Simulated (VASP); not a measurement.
OSZICAR of a VASP run on GaZn35O36:

### OSZICAR
```
...
       N       E                     dE             d eps       ncg     rms          rms(c)
DAV:   1    -0.324757178465E+03   -0.25610E-05   -0.12010E-02   824   0.199E-01    0.239E-02
RMM:   2    -0.324757206364E+03   -0.27899E-04   -0.35434E-04   741   0.331E-02    0.123E-02
RMM:   3    -0.324757206178E+03    0.18618E-06   -0.37263E-05   494   0.123E-02    0.756E-03
RMM:   4    -0.324757205413E+03    0.76497E-06   -0.52504E-06   447   0.576E-03
   3 F= -.32475721E+03 E0= -.32475721E+03  d E =-.501700E+00
       N       E                     dE             d eps       ncg     rms          rms(c)
DAV:   1    -0.324751266463E+03    0.59397E-02   -0.84469E+00   808   0.547E+00    0.643E-01
RMM:   2    -0.324775353738E+03   -0.24087E-01   -0.26165E-01   764   0.990E-01    0.425E-01
RMM:   3    -0.324776270360E+03   -0.91662E-03   -0.28003E-02   764   0.362E-01    0.215E-01
RMM:   4    -0.324775975179E+03    0.29518E-03   -0.35813E-03   792   0.130E-01    0.143E-01
RMM:   5    -0.324775811108E+03    0.16407E-03   -0.98107E-04   764   0.684E-02    0.494E-02
RMM:   6    -0.324775828562E+03   -0.17454E-04   -0.25694E-04   751   0.295E-02    0.276E-02
RMM:   7    -0.324775822865E+03    0.56969E-05   -0.66493E-05   589   0.152E-02
   4 F= -.32477582E+03 E0= -.32477582E+03  d E =-.186175E-01
       N       E                     dE             d eps       ncg     rms          rms(c)
DAV:   1    -0.324775668965E+03    0.15960E-03   -0.15860E-01   872   0.750E-01    0.828E-02
RMM:   2    -0.324776129385E+03   -0.46042E-03   -0.49586E-03   764   0.136E-01    0.585E-02
RMM:   3    -0.324776144083E+03   -0.14699E-04   -0.52819E-04   751   0.498E-02    0.319E-02
RMM:   4    -0.324776136729E+03    0.73548E-05   -0.68839E-05   657   0.184E-02
   5 F= -.32477614E+03 E0= -.32477614E+03  d E =-.189313E-01
       N       E                     dE             d eps       ncg     rms          rms(c)
DAV:   1    -0.324776870499E+03   -0.72642E-03   -0.11287E+00   792   0.205E+00    0.222E-01
RMM:   2    -0.324779339743E+03   -0.24692E-02   -0.28991E-02   764   0.348E-01    0.145E-01
RMM:   3    -0.324779414207E+03   -0.74464E-04   -0.34248E-03   764   0.127E-01    0.747E-02
RMM:   4    -0.324779362814E+03    0.51393E-04   -0.44682E-04   775   0.461E-02    0.495E-02
RMM:   5    -0.324779335031E+03    0.27782E-04   -0.15867E-04   731   0.258E-02    0.133E-02
RMM:   6    -0.324779337040E+03   -0.20088E-05   -0.44614E-05   553   0.124E-02
   6 F= -.32477934E+03 E0= -.32477934E+03  d E =-.320031E-02
       N       E                     dE             d eps       ncg     rms          rms(c)
DAV:   1    -0.324779300190E+03    0.34841E-04   -0.44136E-02   848   0.407E-01    0.438E-02
RMM:   2    -0.324779404738E+03   -0.10455E-03   -0.12143E-03   764   0.708E-02    0.292E-02
RMM:   3    -0.324779408116E+03   -0.33777E-05   -0.14282E-04   712   0.259E-02    0.158E-02
RMM:   4    -0.324779405953E+03    0.21625E-05   -0.19654E-05   473   0.985E-03
   7 F= -.32477941E+03 E0= -.32477941E+03  d E =-.326922E-02
       N       E                     dE             d eps       ncg     rms          rms(c)
DAV:   1    -0.324779546792E+03   -0.13868E-03   -0.53885E-01   792   0.140E+00    0.127E-01
RMM:   2    -0.324780558254E+03   -0.10115E-02   -0.11088E-02   765   0.208E-01    0.747E-02
RMM:   3    -0.324780608911E+03   -0.50658E-04   -0.13030E-03   764   0.767E-02    0.417E-02
RMM:   4    -0.324780600005E+03    0.89067E-05   -0.14954E-04   742   0.286E-02    0.259E-02
RMM:   5    -0.324780594609E+03    0.53951E-05   -0.42682E-05   577   0.154E-02
   8 F= -.32478059E+03 E0= -.32478059E+03  d E =-.118866E-02
       N       E                     dE             d eps       ncg     rms          rms(c)
DAV:   1    -0.324779337044E+03    0.12630E-02   -0.82247E-01   792   0.173E+00    0.158E-01
RMM:   2    -0.324780881443E+03   -0.15444E-02   -0.16936E-02   765   0.255E-01    0.966E-02
RMM:   3    -0.324780960509E+03   -0.79066E-04   -0.19850E-03   764   0.942E-02    0.516E-02
RMM:   4    -0.324780946775E+03    0.13734E-04   -0.21705E-04   746   0.334E-02    0.352E-02
RMM:   5    -0.324780937676E+03    0.90990E-05   -0.69225E-05   657   0.183E-02
   9 F= -.32478094E+03 E0= -.32478094E+03  d E =-.153172E-02
       N       E                     dE             d eps       ncg     rms          rms(c)
DAV:   1    -0.324780717242E+03    0.22953E-03   -0.61422E-01   786   0.149E+00    0.115E-01
RMM:   2    -0.324781592728E+03   -0.87549E-03   -0.95994E-03   764   0.195E-01    0.704E-02
RMM:   3    -0.324781643406E+03   -0.50678E-04   -0.11672E-03   764   0.715E-02    0.392E-02
RMM:   4    -0.324781638071E+03    0.53347E-05   -0.12382E-04   719   0.253E-02    0.263E-02
RMM:   5    -0.324781634257E+03    0.38135E-05   -0.38591E-05   551   0.141E-02
  10 F= -.32478163E+03 E0= -.32478163E+03  d E =-.696582E-03
       N       E                     dE             d eps       ncg     rms          rms(c)
DAV:   1    -0.324781591461E+03    0.46610E-04   -0.32713E-02   848   0.345E-01    0.293E-02
RMM:   2    -0.324781638244E+03   -0.46783E-04   -0.51375E-04   760   0.453E-02    0.190E-02
RMM:   3    -0.324781641526E+03   -0.32819E-05   -0.64705E-05   580   0.167E-02    0.913E-03
RMM:   4    -0.324781641516E+03    0.92259E-08   -0.71978E-06   446   0.652E-03
  11 F= -.32478164E+03 E0= -.32478164E+03  d E =-.703841E-03
       N       E                     dE             d eps       ncg     rms          rms(c)
DAV:   1    -0.324781618746E+03    0.22779E-04   -0.33307E-01   792   0.111E+00    0.957E-02
RMM:   2    -0.324782082095E+03   -0.46335E-03   -0.51560E-03   764   0.155E-01    0.667E-02
RMM:   3    -0.324782105889E+03   -0.23794E-04   -0.63429E-04   763   0.553E-02    0.337E-02
RMM:   4    -0.324782100661E+03    0.52279E-05   -0.76018E-05   702   0.200E-02
  12 F= -.32478210E+03 E0= -.32478210E+03  d E =-.459145E-03
       N       E                     dE             d eps       ncg     rms          rms(c)
DAV:   1    -0.324782096886E+03    0.90037E-05   -0.43113E-03   856   0.131E-01    0.104E-02
RMM:   2    -0.324782106292E+03   -0.94069E-05   -0.10182E-04   745   0.253E-02    0.638E-03
RMM:   3    -0.324782106900E+03   -0.60728E-06   -0.13128E-05   438   0.824E-03    0.374E-03
RMM:   4    -0.324782106842E+03    0.58222E-07   -0.16636E-06   430   0.392E-03
  13 F= -.32478211E+03 E0= -.32478211E+03  d E =-.465325E-03
       N       E                     dE             d eps       ncg     rms          rms(c)
DAV:   1    -0.324781707975E+03    0.39892E-03   -0.34836E-01   792   0.114E+00    0.995E-02
RMM:   2    -0.324782283600E+03   -0.57562E-03   -0.62993E-03   764   0.163E-01    0.638E-02
RMM:   3    -0.324782312442E+03   -0.28843E-04   -0.74857E-04   764   0.593E-02    0.327E-02
RMM:   4    -0.324782307676E+03    0.47665E-05   -0.86631E-05   703   0.210E-02
  14 F= -.32478231E+03 E0= -.32478231E+03  d E =-.200834E-03
       N       E                     dE             d eps       ncg     rms          rms(c)
DAV:   1    -0.324782290377E+03    0.22066E-04   -0.24365E-02   792   0.303E-01    0.241E-02
RMM:   2    -0.324782338076E+03   -0.47699E-04   -0.51157E-04   764   0.494E-02    0.141E-02
RMM:   3    -0.324782340917E+03   -0.28410E-05   -0.63054E-05   642   0.179E-02    0.884E-03
RMM:   4    -0.324782340694E+03    0.22292E-06   -0.82672E-06   424   0.765E-03
  15 F= -.32478234E+03 E0= -.32478234E+03  d E =-.233852E-03
       N       E                     dE             d eps       ncg     rms          rms(c)
DAV:   1    -0.324782132594E+03    0.20832E-03   -0.21048E-01   792   0.884E-01    0.675E-02
RMM:   2    -0.324782437777E+03   -0.30518E-03   -0.33247E-03   764   0.120E-01    0.431E-02
RMM:   3    -0.324782455406E+03   -0.17628E-04   -0.40440E-04   760   0.439E-02    0.240E-02
RMM:   4    -0.324782453089E+03    0.23171E-05   -0.45558E-05   600   0.157E-02
  16 F= -.32478245E+03 E0= -.32478245E+03  d E =-.112395E-03
       N       E                     dE             d eps       ncg     rms          rms(c)
DAV:   1    -0.324782448003E+03    0.74026E-05   -0.49951E-03   840   0.139E-01    0.980E-03
RMM:   2    -0.324782457770E+03   -0.97670E-05   -0.10313E-04   720   0.232E-02    0.532E-03
RMM:   3    -0.324782458524E+03   -0.75430E-06   -0.13449E-05   445   0.828E-03    0.358E-03
RMM:   4    -0.324782458503E+03    0.21129E-07   -0.15687E-06   422   0.374E-03
  17 F= -.32478246E+03 E0= -.32478246E+03  d E =-.117810E-03
       N       E                     dE             d eps       ncg     rms          rms(c)
DAV:   1    -0.324782322736E+03    0.13579E-03   -0.10946E-01   792   0.641E-01    0.527E-02
RMM:   2    -0.324782505157E+03   -0.18242E-03   -0.19843E-03   764   0.922E-02    0.330E-02
RMM:   3    -0.324782514695E+03   -0.95376E-05   -0.23842E-04   730   0.341E-02    0.179E-02
RMM:   4    -0.324782513184E+03    0.15108E-05   -0.27171E-05   492   0.120E-02
  18 F= -.32478251E+03 E0= -.32478251E+03  d E =-.546807E-04
       N       E                     dE             d eps       ncg     rms          rms(c)
DAV:   1    -0.324782502832E+03    0.11863E-04   -0.95321E-03   792   0.191E-01    0.140E-02
RMM:   2    -0.324782521359E+03   -0.18527E-04   -0.19633E-04   737   0.302E-02    0.826E-03
RMM:   3    -0.324782522613E+03   -0.12534E-05   -0.24624E-05   459   0.112E-02    0.521E-03
RMM:   4    -0.324782522532E+03    0.80239E-07   -0.30131E-06   422   0.519E-03
  19 F= -.32478252E+03 E0= -.32478252E+03  d E =-.640290E-04
```

### Question
Which electronic solver shows in the log?

### Answer
It is blocked Davidson (ALGO = Normal, or the opening steps of other solvers) and then RMM-DIIS (ALGO = Fast or VeryFast). The INCAR had ALGO = Fast.

### Question
Can the final energy be trusted as converged?

### Answer
The run converged. It stopped with EDIFF = 1E-5, NELM = 100, NSW = 60 and EDIFFG = -0.03 after 19 ionic steps (PBE GGA, plane waves, VASP's PBE PAW potentials (set 64)).  The cell is charged, with a uniform compensating background. The supercell is sampled at Γ alone, which is coarse: total energies, pressure and levels can be off, energies of defects by several tenths of an eV.

The cell is a supercell with a defect, built from ZnO (wurtzite): Ga_Zn, charge +1. The run is not spin-polarised, so no state with unpaired spins was tried.
